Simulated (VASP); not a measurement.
# Sr3Ti2Pt8O7 (an interface model) in VASP: relaxation of the atoms with LDA

Aim: the relaxation of the atoms of Sr3Ti2Pt8O7 (an interface model) with LDA.

Program: VASP 6.6.1. These are calculated values, not measurements. Logs are shortened: lines on timing, memory, paths and dates and some standing lists are left out, and cuts for length are marked.

## Step 1: The structure

The cell holds a interface, 20 atoms: a = 3.860 Å, b = 3.860 Å, c = 28.852 Å, α = 90.00°, β = 90.00°, γ = 90.00°.

The cell was built by a generator and needn't be a form met in nature.

## Step 2: Relaxation of the atoms, LDA

INCAR

```
SYSTEM = Sr3Ti2Pt8O7
PREC = Accurate ; ENCUT = 520
EDIFF = 1E-6 ; ISMEAR = 1
SIGMA = 0.1 ; LREAL = .False.
LASPH = .True. ; NELM = 120
ALGO = Normal ; ISIF = 2
LWAVE = .False. ; LCHARG = .False.
LDIPOL = .True. ; IDIPOL = 3
DIPOL = 0.5 0.5 0.481 ; GGA = CA
IBRION = 2 ; NSW = 90
EDIFFG = -0.02 ; KPAR = 4
```

KPOINTS

```
regular mesh
0
Gamma
  9 9 1
  0 0 0
```

POSCAR

```
Sr3Ti2Pt8O7
1.0
    3.8601100000      0.0000000000      0.0000000000
    0.0000000000      3.8601100000      0.0000000000
    0.0000000000      0.0000000000     28.8516774200
Sr O Ti Pt
3 7 2 8
Direct
    0.0000000000      0.0000000000      0.2079601800
    0.0000000000      0.0000000000      0.3417517100
    0.0000000000      0.0000000000      0.4755432300
    0.5000000000      0.5000000000      0.2079601800
    0.0000000000      0.5000000000      0.2748559400
    0.5000000000      0.0000000000      0.2748559400
    0.5000000000      0.5000000000      0.3417517100
    0.0000000000      0.5000000000      0.4086474700
    0.5000000000      0.0000000000      0.4086474700
    0.5000000000      0.5000000000      0.4755432300
    0.5000000000      0.5000000000      0.2748559400
    0.5000000000      0.5000000000      0.4086474700
    0.5000000000      0.5000000000      0.5881883300
    0.0000000000      0.0000000000      0.5881883300
    0.0000000000      0.5000000000      0.6561399800
    0.5000000000      0.0000000000      0.6561399800
    0.5000000000      0.5000000000      0.7240881800
    0.0000000000      0.0000000000      0.7240881800
    0.0000000000      0.5000000000      0.7920398200
    0.5000000000      1.0000000000      0.7920398200
```

Potentials or basis: VASP PAW LDA potentials, release 64 (Sr_sv, O, Ti_sv, Pt).

The run is started by

```
cat potpaw_LDA.64/Sr_sv/POTCAR potpaw_LDA.64/O/POTCAR potpaw_LDA.64/Ti_sv/POTCAR potpaw_LDA.64/Pt/POTCAR > POTCAR
mpirun -np 4 vasp_std > vasp.out
```

OUTCAR:

```text
SYSTEM = Sr3Ti2Pt8O7
   PREC = Accurate
   ENCUT = 520
   EDIFF = 1E-6
   ISMEAR = 1
   LREAL = .False.
   LASPH = .True.
   NELM = 120
   ISIF = 2
   GGA = CA
   IBRION = 2
   NSW = 90
   EDIFFG = -0.02

 ion  position               nearest neighbor table
   1  0.000  0.000  0.208-   5 2.73   6 2.73   5 2.73   6 2.73   4 2.73   4 2.73   4 2.73   4 2.73
                            11 3.34  11 3.34  11 3.34  11 3.34   2 3.86
   2  0.000  0.000  0.342-   8 2.73   9 2.73   8 2.73   9 2.73   7 2.73   7 2.73   7 2.73   7 2.73
                             6 2.73   5 2.73   6 2.73   5 2.73  12 3.34  12 3.34  12 3.34  12 3.34
   3  0.000  0.000  0.476-   8 2.73   9 2.73   8 2.73   9 2.73  10 2.73  10 2.73  10 2.73  10 2.73
                            14 3.25  12 3.34  12 3.34  12 3.34  12 3.34   2 3.86  13 4.24  13 4.24
   4  0.500  0.500  0.208-  11 1.93   1 2.73   1 2.73   1 2.73   1 2.73
   5  0.000  0.500  0.275-  11 1.93  11 1.93   1 2.73   1 2.73   2 2.73   2 2.73
   6  0.500  0.000  0.275-  11 1.93  11 1.93   1 2.73   1 2.73   2 2.73   2 2.73
   7  0.500  0.500  0.342-  12 1.93  11 1.93   2 2.73   2 2.73   2 2.73   2 2.73
   8  0.000  0.500  0.409-  12 1.93  12 1.93   2 2.73   2 2.73   3 2.73   3 2.73
   9  0.500  0.000  0.409-  12 1.93  12 1.93   2 2.73   3 2.73   2 2.73   3 2.73
  10  0.500  0.500  0.476-  12 1.93   3 2.73   3 2.73   3 2.73   3 2.73
  11  0.500  0.500  0.275-   4 1.93   5 1.93   6 1.93   6 1.93   5 1.93   7 1.93   1 3.34   1 3.34
                             1 3.34   1 3.34   2 3.34   2 3.34   2 3.34   2 3.34
  12  0.500  0.500  0.409-   7 1.93  10 1.93   9 1.93   8 1.93   9 1.93   8 1.93   2 3.34   3 3.34
                             2 3.34   2 3.34   3 3.34   3 3.34   2 3.34   3 3.34
  13  0.500  0.500  0.588-  14 2.73  14 2.73  14 2.73  14 2.73  16 2.75  16 2.75  15 2.75  15 2.75
                             3 4.24   3 4.24   3 4.24   3 4.24
  14  0.000  0.000  0.588-  13 2.73  13 2.73  13 2.73  13 2.73  15 2.75  16 2.75  16 2.75  15 2.75
                             3 3.25
  15  0.000  0.500  0.656-  16 2.73  16 2.73  16 2.73  16 2.73  18 2.75  18 2.75  17 2.75  17 2.75
                            13 2.75  14 2.75  14 2.75  13 2.75
  16  0.500  0.000  0.656-  15 2.73  15 2.73  15 2.73  15 2.73  17 2.75  18 2.75  18 2.75  17 2.75
                            14 2.75  13 2.75  14 2.75  13 2.75
  17  0.500  0.500  0.724-  18 2.73  18 2.73  18 2.73  18 2.73  16 2.75  15 2.75  15 2.75  16 2.75
                            19 2.75  20 2.75  19 2.75  20 2.75
  18  0.000  0.000  0.724-  17 2.73  17 2.73  17 2.73  17 2.73  16 2.75  16 2.75  15 2.75  15 2.75
                            19 2.75  20 2.75  20 2.75  19 2.75
  19  0.000  0.500  0.792-  20 2.73  20 2.73  20 2.73  20 2.73  18 2.75  17 2.75  17 2.75  18 2.75

  20  0.500  0.000  0.792-  19 2.73  19 2.73  19 2.73  19 2.73  18 2.75  18 2.75  17 2.75  17 2.75

  LATTYP: Found a simple tetragonal cell.
 ALAT       =     3.8601100000
 C/A-ratio  =     7.4743148304

  Lattice vectors:

 A1 = (   3.8601100000,   0.0000000000,   0.0000000000)
 A2 = (   0.0000000000,   3.8601100000,   0.0000000000)
 A3 = (   0.0000000000,   0.0000000000,  28.8516774200)

Analysis of symmetry for initial positions (statically):
=====================================================================
 Subroutine PRICEL returns:
 Original cell was already a primitive cell.

 Routine SETGRP: Setting up the symmetry group for a
 simple tetragonal supercell.

 Subroutine GETGRP returns: Found  8 space group operations
 (whereof  8 operations were pure point group operations)
 out of a pool of 16 trial point group operations.

The static configuration has the point symmetry C_4v.

Analysis of symmetry for dynamics (positions and initial velocities):
=====================================================================
 Subroutine PRICEL returns:
 Original cell was already a primitive cell.

 Routine SETGRP: Setting up the symmetry group for a
 simple tetragonal supercell.

 Subroutine GETGRP returns: Found  8 space group operations
 (whereof  8 operations were pure point group operations)
 out of a pool of 16 trial point group operations.

The dynamic configuration has the point symmetry C_4v.

 Subroutine INISYM returns: Found  8 space group operations
 (whereof  8 operations are pure point group operations),
 and found     1 'primitive' translations

----------------------------------------------------------------------------------------

                                     Primitive cell

  volume of cell :     429.9030

  direct lattice vectors                    reciprocal lattice vectors
     3.860110000  0.000000000  0.000000000     0.259059975  0.000000000  0.000000000
     0.000000000  3.860110000  0.000000000     0.000000000  0.259059975  0.000000000
     0.000000000  0.000000000 28.851677420     0.000000000  0.000000000  0.034660030

  length of vectors
     3.860110000  3.860110000 28.851677420     0.259059975  0.259059975  0.034660030

  position of ions in fractional coordinates (direct lattice)
     0.000000000  0.000000000  0.207960180
     0.000000000  0.000000000  0.341751710
     0.000000000  0.000000000  0.475543230
     0.500000000  0.500000000  0.207960180
[... 69 lines left out ...]
  0.111111  0.000000  0.000000      4.000000
  0.222222  0.000000  0.000000      4.000000
  0.333333  0.000000  0.000000      4.000000
  0.444444  0.000000  0.000000      4.000000
  0.111111  0.111111  0.000000      4.000000
  0.222222  0.111111  0.000000      8.000000
  0.333333  0.111111  0.000000      8.000000
  0.444444  0.111111  0.000000      8.000000
  0.222222  0.222222  0.000000      4.000000
  0.333333  0.222222  0.000000      8.000000
  0.444444  0.222222  0.000000      8.000000
  0.333333  0.333333  0.000000      4.000000
  0.444444  0.333333  0.000000      8.000000
  0.444444  0.444444  0.000000      4.000000
   k-points           NKPTS =     15   k-points in BZ     NKDIM =     15   number of bands    NBANDS=    105
   number of dos      NEDOS =    301   number of ions     NIONS =     20
   total plane-waves  NPLWV = 194400
   dimension x,y,z NGX =    30 NGY =   30 NGZ =  216
   dimension x,y,z NGXF=    60 NGYF=   60 NGZF=  432
   ions per type =               3   7   2   8
   NGX,Y,Z   is equivalent  to a cutoff of  12.92, 12.92, 12.45 a.u.
   NGXF,Y,Z  is equivalent  to a cutoff of  25.84, 25.84, 24.89 a.u.
 SYSTEM =  Sr3Ti2Pt8O7
   PREC   = accura    normal or accurate (medium, high low for compatibility)
   ISTART =      0    job   : 0-new  1-cont  2-samecut
   ICHARG =      2    charge: 1-file 2-atom 10-const
   ISPIN  =      1    spin polarized calculation?
   LNONCOLLINEAR =      F non collinear calculations
   LSORBIT =      F    spin-orbit coupling
   LASPH  =      T    aspherical Exc in radial PAW
   ENCUT  =  520.0 eV  38.22 Ry    6.18 a.u.   7.18  7.18 53.65*2*pi/ulx,y,z
   NELM   =    120;   NELMIN=  2; NELMDL= -5     # of ELM steps
   EDIFF  = 0.1E-05   stopping-criterion for ELM
   LREAL  =      F    real-space projection
   EDIFFG = -.2E-01   stopping-criterion for IOM
   NSW    =     90    number of steps for IOM
   IBRION =      2    ionic relax: 0-MD 1-quasi-New 2-CG
   NFREE  =      1    steps in history (QN), initial steepest desc. (CG)
   ISIF   =      2    stress and relaxation
   ISYM   =      2    0-nonsym 1-usesym 2-fastsym
   POTIM  = 0.5000    time-step for ionic-motion
   TEBEG  =    0.0;   TEEND  =   0.0 temperature during run
   PSTRESS=    0.0 pullay stress
   NELECT =     176.0000    total number of electrons
   NUPDOWN=      -1.0000    fix difference up-down
   EMIN   =  10.00;   EMAX   =-10.00  energy-range for DOS
   EFERMI =   0.00;   METHOD = LEGACY
   ISMEAR =     1;   SIGMA  =   0.10  broadening in eV -4-tet -1-fermi 0-gaus
   EFERMI_NEDOS =   21; number of points for ismear=-14 and -15
   IALGO  =     38    algorithm
   IMIX   =      4    mixing-type and parameters
     AMIX     =   0.40;   BMIX     =  1.00
     AMIX_MAG =   1.60;   BMIX_MAG =  1.00
  volume/ion in A,a.u.               =      21.50       145.06
  Fermi-wavevector in a.u.,A,eV,Ry     =   1.215595  2.297141 20.104938  1.477671
  Thomas-Fermi vector in A             =   2.350977
   LORBIT       =      0    0 simple, 1 ext, 2 COOP (PROOUT), +10 PAW based schemes
   GGA     = CA    functional components
   LHFCALC =     F    Hartree Fock is set to
   AEXX    =    0.0000 exact exchange contribution
   IVDW    =     0    specifies the selected vdW correction
   LEPSILON=     F    determine dielectric tensor
   LRPA    =     F    only Hartree local field effects (RPA)
 conjugate gradient relaxation of ions
 non-spin polarized calculation
 Methfessel and Paxton  Order N= 1 SIGMA  =   0.10
  energy-cutoff  :      520.00
  volume of cell :      429.90
 maximum number of plane-waves:     11604
 NGX is ok and might be reduce to    30
   NGX = 15   NGY = 15   NGZ =107

 dipolmoment           0.000000      0.000000     -0.004044 electrons x Angstroem

--------------------------------------- Ionic step        1  -------------------------------------------

 number of electron     176.0000040 magnetization

 Free energy of the ion-electron system (eV)
  ---------------------------------------------------
  ext. energy  EPLUGINS =         0.00000000
  ---------------------------------------------------
  free energy    TOTEN  =      -156.32333687 eV

  energy without entropy =     -156.31281203  energy(sigma->0) =     -156.31982859

------------------------ aborting loop because EDIFF is reached ----------------------------------------

  FORCE on cell =-STRESS in cart. coord.  units (eV):
  Direction    XX          YY          ZZ          XY          YZ          ZX
  --------------------------------------------------------------------------------------
  -------------------------------------------------------------------------------------
  Total      -12.4033173    -12.4033173     -5.5512123      0.0000000      0.0000000      0.0000000
  in kB      -46.2251158    -46.2251158    -20.6884516      0.0000000      0.0000000      0.0000000
  external PRESSURE =     -37.7128944 kB  Pullay stress =       0.0000000 kB
[... 143 lines left out ...]
  FREE ENERGIE OF THE ION-ELECTRON SYSTEM (eV)
  ---------------------------------------------------
  free  energy   TOTEN  =      -156.5468278840 eV

  energy  without entropy=     -156.5361171739  energy(sigma->0) =     -156.54325765

[... ionic steps 4 to 49 ...]

--------------------------------------- Ionic step       50  -------------------------------------------

 number of electron     176.0000037 magnetization

------------------------ aborting loop because EDIFF is reached ----------------------------------------
[... 103 lines left out ...]
--------------------------------------- Ionic step       52  -------------------------------------------

 number of electron     176.0000035 magnetization

 dipolmoment           0.000000      0.000000      0.302540 electrons x Angstroem

 Free energy of the ion-electron system (eV)
  ---------------------------------------------------
  ext. energy  EPLUGINS =         0.00000000
  ---------------------------------------------------
  free energy    TOTEN  =      -157.26841011 eV

  energy without entropy =     -157.26882027  energy(sigma->0) =     -157.26854683

 E-fermi :   3.4639     XC(G=0):  -8.4320

 val. band max:        3.4635112401   @ k =   0.3333   0.0000   0.0000
 cond. band min:       3.4747751414   @ k =   0.0000   0.0000   0.0000
 fundamental gap:      0.0112639013
 Fermi energy:         3.4639058722

 k-point     1 :       0.0000    0.0000    0.0000
  band No.  band energies     occupation
      1     -53.8059      2.00000
      2     -53.7749      2.00000
      3     -31.3880      2.00000
      4     -30.7102      2.00000
      5     -30.5311      2.00000
      6     -30.5311      2.00000
[... 1534 lines left out ...]
     99       6.0772      0.00000
    100       6.1084      0.00000
 [bands above 100 left out]

------------------------ aborting loop because EDIFF is reached ----------------------------------------

 vacuum level on the upper side and lower side of the slab       (xc-potential included)         1.797        -1.809

  FORCE on cell =-STRESS in cart. coord.  units (eV):
  Direction    XX          YY          ZZ          XY          YZ          ZX
  --------------------------------------------------------------------------------------
  -------------------------------------------------------------------------------------
  Total       -6.9395904     -6.9395904     -0.6635686      0.0000000      0.0000000      0.0000000
  in kB      -25.8627077    -25.8627077     -2.4730107      0.0000000      0.0000000      0.0000000
  external PRESSURE =     -18.0661420 kB  Pullay stress =       0.0000000 kB
[... 35 lines left out ...]
  FREE ENERGIE OF THE ION-ELECTRON SYSTEM (eV)
  ---------------------------------------------------
  free  energy   TOTEN  =      -157.2684101139 eV

  energy  without entropy=     -157.2688202724  energy(sigma->0) =     -157.26854683

 reached required accuracy - stopping structural energy minimisation

 vacuum level on the upper side and lower side of the slab         9.524         5.852
```

Run time: 2.2 h. Hardware: 4 MPI ranks of Intel Xeon 6975P-C (Granite Rapids), shared host; peak memory 0.79 GiB.

What came out:

| Item | Value |
| --- | --- |
| Free energy | -157.2684 eV |
| Energy gained by relaxing | 47.3 meV/atom |
| Ionic steps | 52 |
| Largest force after relaxing | 0.020 eV/Å |
| Band gap on the k mesh | none (metal or under the smearing width) |

Forces on the atoms (eV/Å):
```
Sr   0.000  0.000  0.008
Sr   0.000  0.000  0.009
Sr   0.000  0.000 -0.012
O    0.000  0.000 -0.006
O    0.000  0.000  0.005
O    0.000  0.000  0.005
O    0.000  0.000  0.006
O    0.000  0.000  0.013
O    0.000  0.000  0.013
O    0.000  0.000  0.009
Ti   0.000  0.000  0.006
Ti   0.000  0.000  0.001
Pt   0.000  0.000 -0.009
Pt   0.000  0.000 -0.020
Pt   0.000  0.000 -0.008
Pt   0.000  0.000 -0.008
Pt   0.000  0.000  0.004
Pt   0.000  0.000 -0.003
Pt   0.000  0.000 -0.006
Pt   0.000  0.000 -0.006
```

The path:
```csv
step,energy change (eV),largest force (eV/Å),pressure (GPa)
1,0.0000,1.5745,-3.77
3,-0.2235,0.5682,-3.61
5,-0.2831,0.5142,-3.55
7,-0.2963,0.3212,-3.40
9,-0.3081,0.3092,-3.29
11,-0.3212,0.2753,-3.32
13,-0.3546,0.2148,-3.59
15,-0.3683,1.8777,-4.43
17,-0.3895,1.1018,-4.15
19,-0.4090,1.0771,-4.27
21,-0.4914,0.9975,-4.69
23,-0.6171,1.1177,-4.77
25,-0.6861,0.8974,-4.55
27,-0.7406,1.0880,-3.20
29,-0.8503,0.3765,-3.76
31,-0.8753,0.1701,-3.48
33,-0.8851,0.1578,-3.32
35,-0.8997,0.2705,-2.79
37,-0.9102,0.2786,-2.27
39,-0.9275,0.1950,-2.05
41,-0.9361,0.2763,-2.00
43,-0.9416,0.1374,-1.97
45,-0.9436,0.0582,-1.99
47,-0.9443,0.0585,-1.93
49,-0.9447,0.0492,-1.88
51,-0.9450,0.0345,-1.81
52,-0.9451,0.0195,-1.81
```

Final structure:
```
CELL_PARAMETERS angstrom
3.86011 0.00000 0.00000
0.00000 3.86011 0.00000
0.00000 0.00000 28.85168
ATOMIC_POSITIONS crystal
Sr 0.00000 0.00000 0.22629
Sr 0.00000 0.00000 0.35371
Sr 0.00000 0.00000 0.48009
O 0.50000 0.50000 0.21887
O 0.00000 0.50000 0.28607
O 0.50000 0.00000 0.28607
O 0.50000 0.50000 0.35345
O 0.00000 0.50000 0.41964
O 0.50000 0.00000 0.41964
O 0.50000 0.50000 0.48836
Ti 0.50000 0.50000 0.28460
Ti 0.50000 0.50000 0.42082
Pt 0.50000 0.50000 0.56217
Pt 0.00000 0.00000 0.57772
Pt 0.00000 0.50000 0.63967
Pt 0.50000 0.00000 0.63967
Pt 0.50000 0.50000 0.70829
Pt 0.00000 0.00000 0.70765
Pt 0.00000 0.50000 0.77458
Pt 0.50000 0.00000 0.77458
```

Caveat: semilocal functionals often make such compounds metallic where correlation or magnetic order opens a gap, which also shifts bond lengths. The run has no spin-orbit coupling, so splittings on Pt are missing.
